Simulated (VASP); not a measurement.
VASP runs on Lu (space group P6_3/mmc) share one base input (PBE GGA, plane waves, VASP's PBE PAW potentials (set 64)) and change the settings named in each case.

### INCAR
```
ALGO = Normal
EDIFF = 1E-6
ENCUT = 300
GGA = PE
ISIF = 2
ISMEAR = 0
LASPH = .TRUE.
LCHARG = .FALSE.
LMAXMIX = 6
LREAL = .FALSE.
LWAVE = .FALSE.
NELM = 100
PREC = Accurate
SIGMA = 0.05
SYSTEM = Lu
```

KPOINTS:
```
kpoints
0
gamma
14 14 8
0.5 0.5 0.5
```

File POSCAR:
```
Lu
1
    3.5764500000     0.0000000000     0.0000000000
   -1.7882250000     3.0972970000     0.0000000000
    0.0000000000     0.0000000000     5.5364850000
Lu
2
Direct
  0.3333330000   0.6666670000   0.2500000000
  0.6666670000   0.3333330000   0.7500000000
```

POTCAR, in this order: Lu_3 (PBE.64 set). Program: vasp_std.

```
change                                                                                  E(σ→0) (eV/atom)  pressure (GPa)  −TS (eV)
--------------------------------------------------------------------------------------  ----------------  --------------  --------
base run                                                                                         -4.4453           -1.90   -0.0045
EDIFF = 1E-09, ENCUT = 420, KPOINTS 19×19×11 Γ-centred mesh shifted by (0.5, 0.5, 0.5)           -4.4457           -1.87   -0.0050
EDIFF = 1E-04, ENCUT = 210, KPOINTS 8×8×8 Γ-centred mesh shifted by (0.5, 0.5, 0.5)              -4.4407           -2.08   -0.0042
ENCUT = 150, KPOINTS 2×2×2 Γ-centred mesh shifted by (0.5, 0.5, 0.5)                                 [?]             [?]       [?]
ENCUT = 240, KPOINTS 2×2×2 Γ-centred mesh shifted by (0.5, 0.5, 0.5)                             -4.2670            0.75   -0.0257
```

Q: Complete the blanks.

A: 
- ENCUT = 150, KPOINTS 2×2×2 Γ-centred mesh shifted by (0.5, 0.5, 0.5), E(σ→0) (eV/atom): -4.2304
- ENCUT = 150, KPOINTS 2×2×2 Γ-centred mesh shifted by (0.5, 0.5, 0.5), pressure (GPa): -0.21
- ENCUT = 150, KPOINTS 2×2×2 Γ-centred mesh shifted by (0.5, 0.5, 0.5), −TS (eV): -0.0270

Energies of different potentials or functionals have different zeros. The 2×2×2 mesh is far too coarse for this metal, so the energies and pressures of both 2×2×2 rows are not converged and say little about Lu itself. At 150 eV the stress also carries a Pulay error, which by itself lowers the pressure, as the two 2×2×2 rows show.

The structure comes from a computed database's Lu entry; how it stands against other phases isn't given here. The cell was not relaxed at this level, and it may have been scaled.
